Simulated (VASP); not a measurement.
Li$_{2}$Se (antifluorite), at 1.04 of the tabulated volume:

```yaml
crystal:
  lattice:
    - [0.00000, 3.03948, 3.03948]
    - [3.03948, 0.00000, 3.03948]
    - [3.03948, 3.03948, 0.00000]
  atoms:
    - { symbol: Li, position: [0.25000, 0.25000, 0.25000] }
    - { symbol: Li, position: [0.75000, 0.75000, 0.75000] }
    - { symbol: Se, position: [0.00000, 0.00000, 0.00000] }
```

The lowest empty band near X, direction along the valley's axis, from PBE with spin-orbit coupling in VASP (PAW); its two spin partners are averaged. The gap over the points computed is 2.88 eV, and the next band on that side lies 3.08 eV away at the edge.

Numerical set-up: 520 eV cut-off, 7×7×7 Γ-centred mesh, Gaussian smearing of 0.050 eV, potentials Li_sv Se.

```csv
distance from the edge in k (1/Å),distance in energy (meV)
0.025,3.8
0.035,7.3
0.050,14.9
0.070,29.2
```

**Question.** Fit E(1 + αE) = ħ²k²/2m* (ħ²/2m0 = 3.810 eV Å²) and predict the row at 0.095 1/Å.

**Answer.** The rows don't resolve α, so a parabola serves: the electron mass is m* = 0.639 m0, and so 53.8 meV. The run gave 53.5 meV, -0.3 meV from the fit.

Left out are points under 3 meV from the edge, since the levels carry 0.1 meV, and points farther than half the way to the next band.

The compound is Li2Se in the antifluorite structure. The cell was not relaxed at this level.
